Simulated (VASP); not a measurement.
```yaml
crystal:
  lattice:
    - [4.80971, -2.50058, 0.01208]
    - [4.80971, 2.50058, 0.01208]
    - [3.49928, 0.00000, 4.14022]
  atoms:
    - { symbol: Fe, position: [0.85561, 0.85561, 0.85561], spin: 3.9 }
    - { symbol: Fe, position: [0.35561, 0.35561, 0.35561], spin: -3.9 }
    - { symbol: Fe, position: [0.14439, 0.14439, 0.14439], spin: 3.9 }
    - { symbol: Fe, position: [0.64439, 0.64439, 0.64439], spin: -3.9 }
    - { symbol: O, position: [0.44233, 0.05767, 0.75000] }
    - { symbol: O, position: [0.05767, 0.75000, 0.44233] }
    - { symbol: O, position: [0.55767, 0.94233, 0.25000] }
    - { symbol: O, position: [0.25000, 0.55767, 0.94233] }
    - { symbol: O, position: [0.94233, 0.25000, 0.55767] }
    - { symbol: O, position: [0.75000, 0.44233, 0.05767] }
```

Level of theory: r2SCAN meta-GGA, VASP's PBE PAW potentials (set 64) (plane waves; VASP). Settings: 520 eV cut-off, 6×6×6 Γ-centred mesh, tetrahedra with Blöchl corrections, potentials Fe O.

The cores are frozen, which limits the accuracy of field gradients.

Problem. Give the principal components of the electric field gradient (V/Å²) and the asymmetry η at each nucleus.

Solution. 
| atom | Vxx | Vyy | Vzz | η |
|---|---|---|---|---|
| Fe1 | -14.3 | -14.3 | 28.5 | 0.00 |
| Fe2 | -14.3 | -14.3 | 28.5 | 0.00 |
| Fe3 | -14.3 | -14.3 | 28.5 | 0.00 |
| Fe4 | -14.3 | -14.3 | 28.5 | 0.00 |
| O5 | 30.2 | 9.0 | -39.2 | 0.54 |
| O6 | 30.2 | 9.0 | -39.2 | 0.54 |
| O7 | 30.2 | 9.0 | -39.2 | 0.54 |
| O8 | 30.2 | 9.0 | -39.2 | 0.54 |
| O9 | 30.2 | 9.0 | -39.2 | 0.54 |
| O10 | 30.2 | 9.0 | -39.2 | 0.54 |

The compound is Fe2O3 in the corundum structure. It was relaxed first.
